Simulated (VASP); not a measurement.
RbBi6: single point with PBE

The system is RbBi6.

```xyz
7
Lattice="6.0702 0.0000 0.0000 0.0000 6.0702 0.0000 0.0000 0.0000 6.0702" Properties=species:S:1:pos:R:3 pbc="T T T"
Rb    0.0000    0.0000    0.0000
Bi    4.8630    3.0351    3.0351
Bi    1.2072    3.0351    3.0351
Bi    3.0351    3.0351    4.8630
Bi    3.0351    3.0351    1.2072
Bi    3.0351    1.2072    3.0351
Bi    3.0351    4.8630    3.0351
```

The cell was built by a generator and needn't be a form met in nature.

The cell isn't the ideal one: species swapped into the YB6 type (Pm-3m, No. 221).

| Property | Result |
| --- | --- |
| Program | VASP 6.6.1 |
| Task | single point |
| Functional | PBE |
| Potentials or basis | VASP PAW PBE potentials, release 64 (Rb_sv, Bi_d) |
| Cutoff | 520 eV |
| k mesh | 4 × 4 × 4 |
| Occupations | gaussian, width 0.1 eV |
| Spin | no spin polarisation |
| Dipole correction | no |
| Further INCAR settings | ALGO = Fast; EDIFF = 1e-07; NBANDS = 58 |

```json
{"Pressure": "64.9 GPa", "Largest force": "8.482 eV/Å", "Band gap on the k mesh": "none (metal or under the smearing width)"}
```

Forces on the atoms (eV/Å):
```
Rb   0.000  0.000  0.000
Bi   8.482  0.000  0.000
Bi  -8.482  0.000  0.000
Bi   0.000  0.000  8.482
Bi   0.000  0.000 -8.482
Bi   0.000 -8.482  0.000
Bi   0.000  8.482  0.000
```

Levels at points of the mesh, in eV from the Fermi level:
```tsv
k point	band 46	band 47	band 48	band 49	band 50	band 51	band 52	band 53	band 54	band 55
(0.00, 0.00, 0.00)	-1.69	-1.69	-1.27	-1.27	-1.27	0.69	2.20	2.20	3.19	3.19
(0.50, 0.00, 0.00)	-2.10	-1.51	-1.51	-1.11	1.70	1.70	2.38	3.16	3.20	3.72
(0.50, 0.50, 0.00)	-2.76	-1.28	-1.28	1.33	1.62	1.93	1.95	1.95	2.31	3.06
(0.50, 0.50, 0.50)	-5.22	-0.72	1.04	1.44	1.44	1.44	1.67	1.67	1.67	1.99
```

Wall time 6.3 min on 1 thread of AMD EPYC 7R43 64-Core Processor (Zen 3), with other jobs on the host, peak memory 0.34 GiB.

Caveat: the pressure on the cell as given is tens of GPa; spin-orbit coupling is left out, which moves the levels of the heavy elements; forces of over 1 eV/Å show positions far from the minimum, so gaps and moduli don't describe the material at rest.
